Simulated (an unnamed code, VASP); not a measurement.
# Cross-check of OsPd2 (Pd-Os-Pd stack, (111) layers) between VASP and the unnamed code, part 2 of 2

Aim: how closely do two programs agree when they are given the same cell, functional and k mesh? Of the first pair: The structure shown is the start of the unnamed-code relaxation below; VASP solves that cell, so the two are compared at the walk's first step.

VASP 6.6.1 and the unnamed code.

So far. Step 3 (VASP: single point, PBEsol, start cell, pair 1): The run ends at a pressure of -1.11 GPa, with forces up to 0.35 eV/Å.

### Step 6. VASP: single point, PBEsol, relaxed cell, pair 2

Level of this step: PBEsol; plane waves and PAW (Pd, Os) (VASP).

The same cell, functional, mesh and smearing now go to VASP, with its own data sets.

File INCAR:

```
SYSTEM = OsPd2
PREC = Accurate
ENCUT = 520
EDIFF = 1E-06
NELM = 120
ISMEAR = 0
SIGMA = 0.1
LREAL = .FALSE.
ALGO = Normal
GGA = PS
NBANDS = 20
LASPH = .TRUE.
LORBIT = 11
LWAVE = .FALSE.
LCHARG = .FALSE.
ISIF = 2
LDIPOL = .TRUE.
IDIPOL = 3
DIPOL = 0.5 0.5 0.236
LVHAR = .TRUE.
GGA_COMPAT = .FALSE.
NELMDL = -8
```

File POSCAR:

```
OsPd2
1.0
    2.6985864966      0.0000000000      0.0000000000
   -1.3492932483      2.3370444604      0.0000000000
    0.0000000000      0.0000000000     32.6490652006
Pd Os
2 1
Direct
    1.0000000000      0.0000000000      0.1695081624
    0.6666666666      0.3333333334      0.3029258845
    0.3333333333      0.6666666667      0.2362170234
```

File KPOINTS:

```
Automatic mesh
0
Gamma
12 12 1
0 0 0
```

PAW data sets: Pd and Os (PBE family, release 64).

Command:

```console
mpirun -np 1 vasp_std
```

Numbers of over 12 decimals in the logs are rounded to 6 here.

The log of the run:

```text
[banner, memory and clock lines left out]
running    1 mpi-ranks, on    1 nodes
[...]
[... a notice as in an earlier step ...]

 LDA part: xc-table for (Slater+PW92), standard interpolation
 POSCAR, INCAR and KPOINTS ok, starting setup
[...]
entering main loop
       N       E                     dE             d eps       ncg     rms          rms(c)
DAV:   1     0.191145267712E+03    0.19115E+03   -0.10977E+04   760   0.110E+03
DAV:   2    -0.128563705162E+02   -0.20400E+03   -0.19507E+03  1080   0.261E+02
DAV:   3    -0.235750698171E+02   -0.10719E+02   -0.10167E+02   912   0.626E+01
DAV:   4    -0.238541981473E+02   -0.27913E+00   -0.27050E+00   896   0.105E+01
[...]
DAV:  25    -0.223420558832E+02   -0.44688E-05   -0.16184E-07   504   0.181E-03    0.432E-04
DAV:  26    -0.223420571370E+02   -0.12537E-05   -0.25932E-08   488   0.117E-03    0.340E-04
DAV:  27    -0.223420578916E+02   -0.75465E-06   -0.18923E-08   480   0.527E-04
   1 F= -.22342058E+02 E0= -.22332127E+02  d E =-.198620E-01
```

From OUTCAR (step 6):

```text
  Total       -0.0556190     -0.0556190     -0.0119419      0.0000000     -0.0000000      0.0000000
  in kB       -0.4327727     -0.4327727     -0.0929200      0.0000000     -0.0000000      0.0000000
  external PRESSURE =      -0.3194885 kB  Pullay stress =       0.0000000 kB

 POSITION                                       TOTAL-FORCE (eV/Angst)
 -----------------------------------------------------------------------------------
      0.00000      0.00000      5.53428         0.000000      0.000000     -0.004480
      1.34929      0.77901      9.89025        -0.000000     -0.000000      0.004480
     -0.00000      1.55803      7.71226         0.000000      0.000000     -0.000000
 -----------------------------------------------------------------------------------
    total drift:                               -0.000000      0.000000     -0.000212

  FREE ENERGIE OF THE ION-ELECTRON SYSTEM (eV)
  ---------------------------------------------------
  free  energy   TOTEN  =       -22.3420578916 eV

  energy  without entropy=      -22.3221958610  energy(sigma->0) =      -22.33212688

[... 1 part as in an earlier step ...]

[... 2 further parts left out ...]
[key lines of the parts left out:]
E-fermi :  -1.7983
```

The run ends at a pressure of -0.03 GPa, with forces up to 0.0045 eV/Å.

### Step 7. Comparison

What differs besides the data sets and the points named for the pairs above, as far as they apply: the data sets hold 52 valence electrons in the unnamed code (on its default PAW (the set named soft_2) files) and 28 in VASP. Total energies have different zeros and are not compared.

The largest component of a force difference here is 4 meV/Å. Where the cell holds vacuum, a pressure given here is an average over it and none of the material.

### Step 8. The unnamed code: relaxation, PBEsol

This run makes the geometry at which the two programs are then compared.

The structure compared here is the end of the unnamed-code relaxation.

File input.yaml:

```yaml
crystal:
  lattice:
    - [2.6985864966, 0.0, 0.0]
    - [-1.3492932483, 2.3370444604, 0.0]
    - [0.0, 0.0, 32.6490652006]
  atoms:
    - { symbol: Pd, position: [0.0, 0.0, 0.1695081624] }
    - { symbol: Os, position: [0.3333333333, 0.6666666667, 0.2362170234] }
    - { symbol: Pd, position: [0.6666666667, 0.3333333333, 0.3029258845] }
  periodic: [true, true, false]
kpoints:
  mp_grid: { grid: [12, 12, 1] }
hamiltonian:
  xc: pbesol
scf:
  occupations: { method: methfessel_paxton, width: 0.2 }
output:
  forces: true
  stress: true
  eigenvalues: true
  write_density: true
  write_potential: true
  elf: true
  volumetric_format: npy
relax:
  adjacent_minimum: "off"
  f_tol: 0.001
  max_steps: 60
  cell: { stress_2d_tol: 0.002 }
```

Command:

```console
dft run input.yaml --threads 4 --pin off --max-ram 8192MiB --backend cpu --events-out ev --progress --plain --runs-dir out
```

The log of the run:

```text
[...]
Crystal: 3 atoms, lattice volume = 205.908 Å³
Basis set: ecut = 420 eV, 4063 PW (Γ), exchange–correlation on 40×40×450 points (8 copies of the dense FFT grid, shifted against one another)
Bands: 32, of which v1, the nominal top of the filled ones, is band 26 counted from 1 (25 counted from 0)
Symmetry: 12 space group operations
[...]
k-points: 19 of 144
[...]
--- Relaxed structure (4 steps of the walk, 4 accepted, 1 SCFs on fresh bases) ---
[...]
cell:  # Å, volume = 205.8113 Å³
    - [2.697950, 0.0, 0]
    - [-1.348975, 2.336493, 0]
    - [0, 0, 32.6490652006]
  atoms:
    - { symbol: Pd, position: [0, 0, 0.169471] }
    - { symbol: Os, position: [0.333333, 0.666667, 0.236217] }
    - { symbol: Pd, position: [0.666667, 0.333333, 0.302963] }
[key lines of the parts left out:]
SCF converged after 8 iterations
Free energy (F): -25062.510407 eV
Fermi energy:    -4.915532 eV
P = ½ c Tr σ = 0.0005 N/m
```

It took 11 s on 4 threads of Arm Neoverse V2, shared host; peak memory 0.58 GiB.

### Step 9. VASP: single point, PBEsol, relaxed cell, pair 3

The same cell, functional, mesh and smearing now go to VASP, with its own data sets.

Changes to INCAR since step 6:

```diff
@@ -5,4 +5,4 @@
 NELM = 120
-ISMEAR = 0
-SIGMA = 0.1
+ISMEAR = 1
+SIGMA = 0.2
 LREAL = .FALSE.
```

File POSCAR:

```
OsPd2
1.0
    2.6979499718      0.0000000000      0.0000000000
   -1.3489749859      2.3364932137      0.0000000000
    0.0000000000      0.0000000000     32.6490652006
Pd Os
2 1
Direct
    1.0000000000      0.0000000000      0.1694713071
    0.6666666666      0.3333333334      0.3029627398
    0.3333333333      0.6666666667      0.2362170234
```

KPOINTS is that of step 6.

Command:

```console
mpirun -np 1 vasp_std
```

The log of the run:

```text
[... set-up lines as in an earlier step ...]
 entering main loop
       N       E                     dE             d eps       ncg     rms          rms(c)
DAV:   1     0.190217769932E+03    0.19022E+03   -0.10969E+04   760   0.110E+03
DAV:   2    -0.129996349772E+02   -0.20322E+03   -0.19487E+03  1108   0.259E+02
DAV:   3    -0.236163970687E+02   -0.10617E+02   -0.10117E+02   876   0.632E+01
DAV:   4    -0.238453452003E+02   -0.22895E+00   -0.22587E+00   928   0.102E+01
[...]
DAV:  25    -0.223310999877E+02   -0.38912E-05   -0.17335E-07   508   0.278E-03    0.496E-04
DAV:  26    -0.223311011663E+02   -0.11786E-05   -0.24513E-08   484   0.951E-04    0.364E-04
DAV:  27    -0.223311018209E+02   -0.65465E-06   -0.18982E-08   480   0.604E-04
   1 F= -.22331102E+02 E0= -.22332760E+02  d E =0.497601E-02
```

Parts of OUTCAR (step 9):

```text
  Total       -0.0578653     -0.0578653     -0.0134283      0.0000000      0.0000000      0.0000000
  in kB       -0.4504633     -0.4504633     -0.1045350      0.0000000      0.0000000      0.0000000
  external PRESSURE =      -0.3351538 kB  Pullay stress =       0.0000000 kB

 POSITION                                       TOTAL-FORCE (eV/Angst)
 -----------------------------------------------------------------------------------
      0.00000      0.00000      5.53308        -0.000000     -0.000000     -0.004132
      1.34897      0.77883      9.89145         0.000000      0.000000      0.004132
     -0.00000      1.55766      7.71226        -0.000000     -0.000000      0.000000
 -----------------------------------------------------------------------------------
    total drift:                               -0.000000      0.000000     -0.000220

  FREE ENERGIE OF THE ION-ELECTRON SYSTEM (eV)
  ---------------------------------------------------
  free  energy   TOTEN  =       -22.3311018209 eV

  energy  without entropy=      -22.3360778283  energy(sigma->0) =      -22.33276049

[... 1 part as in an earlier step ...]

[... 2 further parts left out ...]
[key lines of the parts left out:]
E-fermi :  -1.7944
```

The run ends at a pressure of -0.03 GPa, with forces up to 0.0041 eV/Å.

### Step 10. Comparison

What differs besides the data sets and the points named for the pairs above, as far as they apply: the data sets hold 52 valence electrons in the unnamed code (on its default PAW (the set named soft_2) files) and 28 in VASP. Total energies have different zeros and are not compared.

The largest component of a force difference here is 4 meV/Å. Where the cell holds vacuum, a pressure given here is an average over it and none of the material.

### Step 11. What came out

| Property | Result |
| --- | --- |
| r.m.s. force difference (single point, PBEsol, start cell, pair 1) | 1.6 meV/Å |
| r.m.s. force difference (single point, PBEsol, relaxed cell, pair 2) | 2.1 meV/Å |
| r.m.s. force difference (single point, PBEsol, relaxed cell, pair 3) | 1.9 meV/Å |

In words: The r.m.s. force difference is 2.1 meV/Å (single point, PBEsol, relaxed cell, pair 2), within the 12 meV/Å picked in this series as the mark of a large difference. The data sets hold unlike numbers of valence electrons (52 in the unnamed code and 28 in VASP), so part of the differences may come from the potentials. Such differences can come from data sets, numerical settings and the points named under the comparisons, not from the functional's error against experiment.

[Lines on the potential files, build, host, timing and source positions are cut from VASP's logs without a mark.]

[Logs are printed without paths, hosts, clocks, repeated set-up lines and the standing remarks that a program may print on its own settings, such as how far it seeks lower states.]

[Hosts, paths, dates, database ids (printed as entryN), source tags and the programs' standing remarks are cut or masked in the printed files.]

[VASP runs that did not converge can be left out without a line of their own.]
